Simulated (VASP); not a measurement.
OSZICAR of a VASP run on ZrS2 (1T layered):

### OSZICAR
```
       N       E                     dE             d eps       ncg     rms          rms(c)
DAV:   1     0.172596544505E+03    0.17260E+03   -0.12172E+04  1120   0.138E+03
DAV:   2    -0.153717236488E+02   -0.18797E+03   -0.18622E+03  1472   0.315E+02
DAV:   3    -0.252306250888E+02   -0.98589E+01   -0.98441E+01  1984   0.679E+01
DAV:   4    -0.254502633883E+02   -0.21964E+00   -0.21959E+00  1616   0.873E+00
DAV:   5    -0.254551358098E+02   -0.48724E-02   -0.48723E-02  1816   0.109E+00    0.169E+01
DAV:   6    -0.234557039379E+02    0.19994E+01   -0.87065E+00  1288   0.162E+01    0.833E+00
DAV:   7    -0.233685517207E+02    0.87152E-01   -0.61778E-01  1752   0.478E+00    0.365E+00
DAV:   8    -0.233587880258E+02    0.97637E-02   -0.79300E-02  1576   0.183E+00    0.637E-01
DAV:   9    -0.233578763780E+02    0.91165E-03   -0.86628E-03  1528   0.686E-01    0.409E-01
DAV:  10    -0.233578922671E+02   -0.15889E-04   -0.17371E-03  1704   0.321E-01    0.195E-01
DAV:  11    -0.233578394634E+02    0.52804E-04   -0.18138E-04  1528   0.962E-02    0.512E-02
DAV:  12    -0.233578422121E+02   -0.27487E-05   -0.32424E-05  1456   0.334E-02    0.243E-02
DAV:  13    -0.233578408941E+02    0.13180E-05   -0.47659E-06  1296   0.114E-02    0.997E-03
DAV:  14    -0.233578408875E+02    0.66061E-08   -0.30318E-07   888   0.350E-03
   1 F= -.23357841E+02 E0= -.23357841E+02  d E =-.233578E+02
       N       E                     dE             d eps       ncg     rms          rms(c)
DAV:   1    -0.241950792188E+02   -0.83724E+00   -0.28476E+01  1232   0.496E+01    0.114E+01
DAV:   2    -0.234675067130E+02    0.72757E+00   -0.16736E+00  1224   0.128E+01    0.340E+00
DAV:   3    -0.233089088603E+02    0.15860E+00   -0.89684E-01  1632   0.670E+00    0.148E+00
DAV:   4    -0.233228796037E+02   -0.13971E-01   -0.45229E-02  1400   0.142E+00    0.840E-01
DAV:   5    -0.233309027155E+02   -0.80231E-02   -0.18562E-02  1920   0.699E-01    0.363E-01
DAV:   6    -0.233332263449E+02   -0.23236E-02   -0.59880E-03  1952   0.461E-01    0.684E-02
DAV:   7    -0.233332187117E+02    0.76332E-05   -0.14543E-04  1360   0.110E-01    0.313E-02
DAV:   8    -0.233332106280E+02    0.80837E-05   -0.13869E-05  1744   0.260E-02    0.916E-03
DAV:   9    -0.233332104762E+02    0.15182E-06   -0.73306E-07   736   0.867E-03
   2 F= -.23333210E+02 E0= -.23333210E+02  d E =0.246304E-01
       N       E                     dE             d eps       ncg     rms          rms(c)
DAV:   1    -0.236391034682E+02   -0.30589E+00   -0.87545E+00  1264   0.283E+01    0.589E+00
DAV:   2    -0.234423318993E+02    0.19677E+00   -0.65311E-01  1272   0.788E+00    0.197E+00
DAV:   3    -0.233831779234E+02    0.59154E-01   -0.22053E-01  1624   0.359E+00    0.661E-01
DAV:   4    -0.233869979764E+02   -0.38201E-02   -0.14297E-02  1472   0.738E-01    0.356E-01
DAV:   5    -0.233899054322E+02   -0.29075E-02   -0.11224E-02  1944   0.510E-01    0.130E-01
DAV:   6    -0.233900003241E+02   -0.94892E-04   -0.24237E-04  1280   0.119E-01    0.578E-02
DAV:   7    -0.233900023681E+02   -0.20440E-05   -0.39538E-05  1824   0.464E-02    0.288E-02
DAV:   8    -0.233899974482E+02    0.49199E-05   -0.11183E-05  1512   0.298E-02    0.700E-03
DAV:   9    -0.233899973587E+02    0.89501E-07   -0.16131E-06   800   0.981E-03
   3 F= -.23389997E+02 E0= -.23389997E+02  d E =-.321565E-01
       N       E                     dE             d eps       ncg     rms          rms(c)
DAV:   1    -0.233900590657E+02   -0.61618E-04   -0.20805E-03  1248   0.430E-01    0.915E-02
DAV:   2    -0.233900097594E+02    0.49306E-04   -0.14255E-04  1280   0.118E-01    0.289E-02
DAV:   3    -0.233899970455E+02    0.12714E-04   -0.56090E-05  1664   0.554E-02    0.111E-02
DAV:   4    -0.233899980268E+02   -0.98125E-06   -0.31214E-06  1336   0.115E-02
   4 F= -.23389998E+02 E0= -.23389998E+02  d E =-.321571E-01
       N       E                     dE             d eps       ncg     rms          rms(c)
DAV:   1    -0.233935728198E+02   -0.35758E-02   -0.14976E-01  1120   0.311E+00    0.350E-01
DAV:   2    -0.233924129525E+02    0.11599E-02   -0.95701E-03  1376   0.786E-01    0.140E-01
DAV:   3    -0.233919804194E+02    0.43253E-03   -0.11389E-03  1552   0.282E-01    0.855E-02
DAV:   4    -0.233919598169E+02    0.20603E-04   -0.23859E-04  1760   0.943E-02    0.548E-02
DAV:   5    -0.233919670042E+02   -0.71873E-05   -0.25893E-05  1896   0.303E-02    0.336E-02
DAV:   6    -0.233919728596E+02   -0.58554E-05   -0.22956E-05  1848   0.280E-02    0.183E-03
DAV:   7    -0.233919729583E+02   -0.98639E-07   -0.78800E-07   720   0.787E-03
   5 F= -.23391973E+02 E0= -.23391973E+02  d E =-.197493E-02
       N       E                     dE             d eps       ncg     rms          rms(c)
DAV:   1    -0.233988020774E+02   -0.68292E-02   -0.50030E-01  1120   0.569E+00    0.642E-01
DAV:   2    -0.233949262114E+02    0.38759E-02   -0.32040E-02  1368   0.144E+00    0.256E-01
DAV:   3    -0.233934791291E+02    0.14471E-02   -0.38544E-03  1576   0.518E-01    0.156E-01
DAV:   4    -0.233934063324E+02    0.72797E-04   -0.78453E-04  1752   0.172E-01    0.101E-01
DAV:   5    -0.233934286505E+02   -0.22318E-04   -0.88530E-05  1904   0.556E-02    0.615E-02
DAV:   6    -0.233934476297E+02   -0.18979E-04   -0.75149E-05  1848   0.505E-02    0.347E-03
DAV:   7    -0.233934480180E+02   -0.38835E-06   -0.30260E-06  1200   0.144E-02
   6 F= -.23393448E+02 E0= -.23393448E+02  d E =-.344999E-02
       N       E                     dE             d eps       ncg     rms          rms(c)
DAV:   1    -0.233985467121E+02   -0.50991E-02   -0.28172E-01  1120   0.388E+00    0.439E-01
DAV:   2    -0.233955193052E+02    0.30274E-02   -0.20086E-02  1240   0.108E+00    0.223E-01
DAV:   3    -0.233949662585E+02    0.55305E-03   -0.13451E-03  1520   0.248E-01    0.115E-01
DAV:   4    -0.233948444706E+02    0.12179E-03   -0.56694E-04  1712   0.141E-01    0.536E-02
DAV:   5    -0.233948512091E+02   -0.67385E-05   -0.73588E-05  1760   0.500E-02    0.297E-02
DAV:   6    -0.233948529094E+02   -0.17003E-05   -0.16036E-05  1536   0.282E-02    0.461E-03
DAV:   7    -0.233948528590E+02    0.50389E-07   -0.30187E-06  1136   0.102E-02
   7 F= -.23394853E+02 E0= -.23394853E+02  d E =-.140484E-02
       N       E                     dE             d eps       ncg     rms          rms(c)
DAV:   1    -0.234307712163E+02   -0.35918E-01   -0.25553E+00  1120   0.117E+01    0.131E+00
DAV:   2    -0.234030800589E+02    0.27691E-01   -0.18031E-01  1224   0.325E+00    0.659E-01
DAV:   3    -0.233980507716E+02    0.50293E-02   -0.12893E-02  1568   0.765E-01    0.332E-01
DAV:   4    -0.233970759282E+02    0.97484E-03   -0.45456E-03  1712   0.402E-01    0.166E-01
DAV:   5    -0.233971356423E+02   -0.59714E-04   -0.76439E-04  1760   0.163E-01    0.898E-02
DAV:   6    -0.233971456063E+02   -0.99640E-05   -0.16172E-04  1408   0.887E-02    0.148E-02
DAV:   7    -0.233971459537E+02   -0.34745E-06   -0.26248E-05  1680   0.307E-02    0.727E-03
DAV:   8    -0.233971458417E+02    0.11207E-06   -0.13710E-06   824   0.990E-03
   8 F= -.23397146E+02 E0= -.23397146E+02  d E =-.369782E-02
       N       E                     dE             d eps       ncg     rms          rms(c)
DAV:   1    -0.233994464562E+02   -0.23005E-02   -0.17153E-01  1120   0.304E+00    0.343E-01
DAV:   2    -0.233976290718E+02    0.18174E-02   -0.12216E-02  1224   0.849E-01    0.176E-01
DAV:   3    -0.233972896018E+02    0.33947E-03   -0.81256E-04  1536   0.194E-01    0.889E-02
DAV:   4    -0.233972153463E+02    0.74256E-04   -0.34702E-04  1704   0.111E-01    0.419E-02
DAV:   5    -0.233972198697E+02   -0.45234E-05   -0.43804E-05  1776   0.386E-02    0.230E-02
DAV:   6    -0.233972209513E+02   -0.10816E-05   -0.97109E-06  1456   0.218E-02    0.354E-03
DAV:   7    -0.233972209060E+02    0.45259E-07   -0.16239E-06   688   0.806E-03
   9 F= -.23397221E+02 E0= -.23397221E+02  d E =-.377289E-02
       N       E                     dE             d eps       ncg     rms          rms(c)
DAV:   1    -0.234344753619E+02   -0.37254E-01   -0.13944E+00  1216   0.107E+01    0.197E+00
DAV:   2    -0.234012673943E+02    0.33208E-01   -0.10650E-01  1248   0.313E+00    0.688E-01
DAV:   3    -0.233937573501E+02    0.75100E-02   -0.33446E-02  1632   0.129E+00    0.278E-01
DAV:   4    -0.233942416518E+02   -0.48430E-03   -0.16750E-03  1512   0.266E-01    0.180E-01
DAV:   5    -0.233946725430E+02   -0.43089E-03   -0.20802E-03  1920   0.234E-01    0.456E-02
DAV:   6    -0.233946720269E+02    0.51614E-06   -0.46201E-05  1352   0.563E-02    0.282E-02
DAV:   7    -0.233946720735E+02   -0.46574E-07   -0.56917E-06  1528   0.226E-02
  10 F= -.23394672E+02 E0= -.23394672E+02  d E =0.254883E-02
       N       E                     dE             d eps       ncg     rms          rms(c)
DAV:   1    -0.234226566154E+02   -0.27985E-01   -0.89609E-01  1216   0.864E+00    0.155E+00
DAV:   2    -0.234018778556E+02    0.20779E-01   -0.72765E-02  1256   0.257E+00    0.554E-01
DAV:   3    -0.233968392674E+02    0.50386E-02   -0.19480E-02  1640   0.996E-01    0.202E-01
DAV:   4    -0.233971089141E+02   -0.26965E-03   -0.11465E-03  1720   0.209E-01    0.140E-01
DAV:   5    -0.233973723144E+02   -0.26340E-03   -0.86495E-04  1920   0.149E-01    0.246E-02
DAV:   6    -0.233973807080E+02   -0.83937E-05   -0.41145E-05  1392   0.452E-02    0.138E-02
DAV:   7    -0.233973814599E+02   -0.75188E-06   -0.54121E-06  1472   0.181E-02
  11 F= -.23397381E+02 E0= -.23397381E+02  d E =-.160554E-03
```

Task: Which electronic solver shows in the log?

Result: It is blocked Davidson (ALGO = Normal, or the opening steps of other solvers). The INCAR had ALGO = Normal.

Task: Can the final energy be trusted as converged?

Result: Self-consistency was reached. It stopped with EDIFF = 1E-6, NELM = 100, NSW = 60 and EDIFFG = -0.01 after 11 ionic steps (LDA (Ceperley-Alder, Perdew-Zunger), plane waves, VASP's LDA PAW potentials (set 64)). Energy and stress use the plane-wave basis of the starting cell.

The compound is ZrS2 in the 1T layered structure. This run relaxes it. Symmetry was kept, so distortions that lower it aren't found.
